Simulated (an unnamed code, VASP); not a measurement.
# CaI2: VASP beside the unnamed code, part 2 of 2

Aim: how closely do two programs agree when they are given the same cell, functional and k mesh? Of the first pair: The structure shown is the start of the unnamed-code relaxation below; VASP solves that cell, so the two are compared at the walk's first step.

VASP 6.6.1 and the unnamed code.

So far: The structure; the unnamed code: relaxation, PBE; VASP: single point, PBE, start cell, pair 1.

**3. VASP: single point, PBE, start cell, pair 1 (continued)**

Level of this step: PBE; plane waves and PAW (Ca_sv, I) (VASP).

Numbers of over 12 decimals in the logs are rounded to 6 here.

Parts of OUTCAR (step 3):

```text
ion  position               nearest neighbor table
   1  0.333  0.667  0.500-   2 3.08   3 3.08   2 3.08   3 3.08   2 3.08   3 3.08
   2  0.667  0.333  0.557-   1 3.08   1 3.08   1 3.08
   3  0.667  0.333  0.443-   1 3.08   1 3.08   1 3.08

  LATTYP: Found a hexagonal cell.
 ALAT       =     4.0775150000
 C/A-ratio  =     8.6327088925

 Subroutine GETGRP returns: Found 12 space group operations
 (whereof 12 operations were pure point group operations)

The static configuration has the point symmetry D_3h.

 Found      7 irreducible k-points:

   k-points           NKPTS =      7   k-points in BZ     NKDIM =      7   number of bands    NBANDS=     18

   dimension x,y,z NGX =    28 NGY =   28 NGZ =  240
   dimension x,y,z NGXF=    56 NGYF=   56 NGZF=  480

   ENCUT  =  400.0 eV  29.40 Ry    5.42 a.u.   6.65  6.65 57.40*2*pi/ulx,y,z

   NELECT =      24.0000    total number of electrons

 k-points in reciprocal lattice and weights: Automatic mesh
   0.00000000  0.00000000  0.00000000       0.028
   0.16666667  0.00000000  0.00000000       0.167
   0.33333333 -0.00000000  0.00000000       0.167
   0.50000000  0.00000000  0.00000000       0.083
   0.16666667  0.16666667  0.00000000       0.167
   0.33333333  0.16666667  0.00000000       0.333
   0.33333333  0.33333333  0.00000000       0.056

 dipolmoment           0.000000      0.000000     -0.000000 electrons x Angstroem

 average (electrostatic) potential at core
       1 -53.0717       2 -98.9463       3 -98.9463

 E-fermi :  -2.9865

 k-point     1 :       0.0000    0.0000    0.0000
  band No.  band energies     occupation
    ...
      8      -5.4379      2.00000
      9      -4.6407      2.00000
     10      -4.6407      2.00000
     11      -4.3736      2.00000
     12      -4.3736      2.00000
     13      -0.7301      0.00000
     14       0.1232      0.00000
     15       0.3134      0.00000
     16       0.3134      0.00000
     17       0.6299      0.00000
    ...

 k-point     2 :       0.1667    0.0000    0.0000
  band No.  band energies     occupation
    ...
      8      -5.5323      2.00000
      9      -5.4309      2.00000
     10      -5.0984      2.00000
     11      -4.7419      2.00000
     12      -4.6131      2.00000
     13      -0.8583      0.00000
     14       0.1399      0.00000
     15       0.4603      0.00000
     16       0.5204      0.00000
     17       0.9080      0.00000
    ...

 k-point     3 :       0.3333   -0.0000    0.0000
  band No.  band energies     occupation
    ...
      8      -6.5737      2.00000
      9      -6.3849      2.00000
     10      -5.2148      2.00000
     11      -5.0159      2.00000
     12      -4.9403      2.00000
     13      -1.3932      0.00000
     14       0.6228      0.00000
     15       0.6841      0.00000
     16       0.9433      0.00000
     17       1.2936      0.00000
    ...

  Total        2.9710257      2.9710264      0.7152030     -0.0000004      0.0000000      0.0000000
  in kB        9.3918795      9.3918817      2.2608691     -0.0000013      0.0000000      0.0000000
  external PRESSURE =       7.0148768 kB  Pullay stress =       0.0000000 kB

  energy-cutoff  :      400.00
  volume of cell :      506.83
      direct lattice vectors                 reciprocal lattice vectors
     4.077515000  0.000000000  0.000000000     0.245247412  0.141593677  0.000000000
    -2.038758000  3.531232000  0.000000000     0.000000000  0.283187284  0.000000000
     0.000000000  0.000000000 35.200000000     0.000000000  0.000000000  0.028409091

 POSITION                                       TOTAL-FORCE (eV/Angst)
 -----------------------------------------------------------------------------------
      0.00000      2.35416     17.60000        -0.000000     -0.000000      0.000000
      2.03876      1.17708     19.59060         0.000000      0.000000      0.184320
      2.03876      1.17708     15.60940         0.000000      0.000000     -0.184320
 -----------------------------------------------------------------------------------
    total drift:                               -0.000982      0.000066     -0.000000

  FREE ENERGIE OF THE ION-ELECTRON SYSTEM (eV)
  ---------------------------------------------------
  free  energy   TOTEN  =        -9.3789312815 eV

  energy  without entropy=       -9.3789312815  energy(sigma->0) =       -9.37893128

 vacuum level on the upper side and lower side of the slab         1.880         1.880

 total charge
# of ion       s       p       d       tot
------------------------------------------
    1        2.035   5.851   0.258   8.144
    2        1.505   2.842   0.011   4.358
    3        1.505   2.842   0.011   4.358
--------------------------------------------------
tot          5.046  11.534   0.280  16.861

[... 3 further parts left out ...]
```

**4. Comparison**

Known differences besides the potentials themselves: the unnamed code cuts the interaction across the vacuum, VASP repeats the sheet with a dipole correction (LDIPOL); the data sets hold 44 valence electrons in the unnamed code (on its default PAW (the set named soft_2) files) and 24 in VASP; the cutoff is 420 eV in the unnamed code and 400 eV in VASP. Total energies have different zeros and are not compared.

Forces (eV/Å; atoms numbered as in POSCAR):

```tsv
atom	unnamed code x, y, z	VASP x, y, z
Ca1	0.000, 0.000, 0.000	0.000, 0.000, 0.000
I2	0.000, 0.000, 0.164	0.000, 0.000, 0.184
I3	0.000, 0.000, -0.164	0.000, 0.000, -0.184
```

The forces differ by 9.5 meV/Å r.m.s., which is 10.9 % of the r.m.s. force of 0.087 eV/Å (both taken over all components). Where the cell holds vacuum, a pressure given here is an average over it and none of the material.

**5. The unnamed code: relaxation, PBE**

This run makes the geometry at which the two programs are then compared.

The structure compared here is the end of the unnamed-code relaxation.

This is the run of step 2 again, met here at its other cell.

**6. VASP: single point, PBE, relaxed cell, pair 2**

The same cell, functional, mesh and smearing now go to VASP, with its own data sets.

The input, INCAR:

```
SYSTEM = CaI2
PREC = Accurate
ENCUT = 400
EDIFF = 1E-06
NELM = 120
ISMEAR = -1
SIGMA = 0.02
LREAL = .FALSE.
ALGO = Normal
GGA = PE
NBANDS = 18
LORBIT = 11
LWAVE = .FALSE.
LCHARG = .FALSE.
ISIF = 2
LDIPOL = .TRUE.
IDIPOL = 3
DIPOL = 0.5 0.5 0.5
LVHAR = .TRUE.
LASPH = .TRUE.
GGA_COMPAT = .FALSE.
EFERMI = MIDGAP
NELMDL = -8
```

The input, POSCAR:

```
CaI2
1.0
    4.3768936051      0.0000000000      0.0000000000
   -2.1884468026      3.7905010517      0.0000000000
    0.0000000000      0.0000000000     35.2000000000
Ca I
1 2
Direct
    0.3333333333      0.6666666667      0.5000000000
    0.6666666667      0.3333333333      0.5552716386
    0.6666666667      0.3333333333      0.4447283614
```

The input, KPOINTS:

```
Automatic mesh
0
Gamma
6 6 1
0 0 0
```

Potentials, in the order of the species: Ca_sv and I (PBE family, release 64).

Started as:

```console
$ mpirun -np 1 vasp_std
```

The program printed:

```text
[... set-up lines as in an earlier step ...]
 entering main loop
       N       E                     dE             d eps       ncg     rms          rms(c)
DAV:   1     0.113865675468E+03    0.11387E+03   -0.82449E+03   356   0.725E+02
DAV:   2     0.427327121289E+01   -0.10959E+03   -0.10570E+03   350   0.160E+02
DAV:   3    -0.947383957136E+01   -0.13747E+02   -0.13729E+02   464   0.489E+01
DAV:   4    -0.964373932260E+01   -0.16990E+00   -0.16939E+00   366   0.705E+00
[...]
DAV:  22    -0.957710621705E+01   -0.47021E-05   -0.38304E-08   234   0.781E-04    0.327E-04
DAV:  23    -0.957710844062E+01   -0.22236E-05   -0.18030E-08   236   0.493E-04    0.709E-04
DAV:  24    -0.957710890785E+01   -0.46723E-06   -0.11608E-09   226   0.274E-04
   1 F= -.95771089E+01 E0= -.95771089E+01  d E =0.000000E+00
```

From OUTCAR (step 6):

```text
  Total        0.0481646      0.0481646      0.0412450     -0.0000000     -0.0000000     -0.0000000
  in kB        0.1321398      0.1321398      0.1131557     -0.0000000     -0.0000000     -0.0000000
  external PRESSURE =       0.1258118 kB  Pullay stress =       0.0000000 kB

 POSITION                                       TOTAL-FORCE (eV/Angst)
 -----------------------------------------------------------------------------------
     -0.00000      2.52700     17.60000         0.000000      0.000000      0.000000
      2.18845      1.26350     19.54556        -0.000000      0.000000      0.014421
      2.18845      1.26350     15.65444        -0.000000      0.000000     -0.014421
 -----------------------------------------------------------------------------------
    total drift:                                0.000000     -0.000000      0.000000

  FREE ENERGIE OF THE ION-ELECTRON SYSTEM (eV)
  ---------------------------------------------------
  free  energy   TOTEN  =        -9.5771089078 eV

  energy  without entropy=       -9.5771089078  energy(sigma->0) =       -9.57710891

[... 1 part as in an earlier step ...]

[... 2 further parts left out ...]
[key lines of the parts left out:]
E-fermi :  -3.3854
```

**7. Side by side**

What differs besides the data sets and the points named for the pairs above, as far as they apply: the data sets hold 44 valence electrons in the unnamed code (on its default PAW (the set named soft_2) files) and 24 in VASP. Total energies have different zeros and are not compared.

Compared:

```tsv
quantity	unnamed code	VASP	difference
gap on the k mesh (eV)	3.319	3.316	+0.003
```

The largest component of a force difference here is 14 meV/Å. A gap on the mesh is an upper bound, since the band edges may lie between its points. Where the cell holds vacuum, a pressure given here is an average over it and none of the material.

**8. What came out**

| Item | Value |
| --- | --- |
| r.m.s. force difference (single point, PBE, start cell, pair 1) | 9.5 meV/Å |
| difference in gap on the k mesh (single point, PBE, relaxed cell, pair 2) | 0.0033 eV |
| r.m.s. force difference (single point, PBE, relaxed cell, pair 2) | 6.4 meV/Å |

**Reading.** The r.m.s. force difference is 9.5 meV/Å (single point, PBE, start cell, pair 1), within the 12 meV/Å picked in this series as the mark of a large difference. The data sets hold unlike numbers of valence electrons (44 in the unnamed code and 24 in VASP), so part of the differences may come from the potentials. Such differences can come from data sets, numerical settings and the points named under the comparisons, not from the functional's error against experiment.

[Lines on the potential files, build, host, timing and source positions are cut from VASP's logs without a mark.]

[Logs are printed without paths, hosts, clocks, repeated set-up lines and the standing remarks that a program may print on its own settings, such as how far it seeks lower states.]

[Hosts, paths, dates, database ids (printed as entryN), source tags and the programs' standing remarks are cut or masked in the printed files.]

[VASP runs that did not converge can be left out without a line of their own.]
